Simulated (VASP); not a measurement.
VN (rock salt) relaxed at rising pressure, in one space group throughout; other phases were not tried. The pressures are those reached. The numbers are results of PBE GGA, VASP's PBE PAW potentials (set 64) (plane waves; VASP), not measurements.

```
P (GPa)  V (Å³/atom)    k-mesh
-------  -----------  --------
-0.31          8.742  15×15×15
4.97           8.603  15×15×15
9.96           8.480  15×15×15
19.83          8.261  15×15×15
29.74          8.067  16×16×16
```

A change of mesh leaves a small step in the series.

**Question.** Fit an equation of state and predict the volume at 45.04 GPa.

**Answer.** Least squares on the third-order Birch-Murnaghan form, P = (3B0/2)(y⁷ − y⁵)[1 + (3/4)(B′ − 4)(y² − 1)] with y = (V0/V)^(1/3), gives V0 = 8.734 Å³/atom, B0 = 318 GPa and B′ = 4.1, and so 7.805 Å³/atom. The run gave 7.808 Å³/atom, +0.0 % from the fit.

Pressures at which the relaxation failed are left out.

The compound is VN in the rock salt structure, which distorts at low temperature. The run is not spin-polarised, so no magnetic state was tried. VASP warned that the highest band is occupied, so more bands are needed.
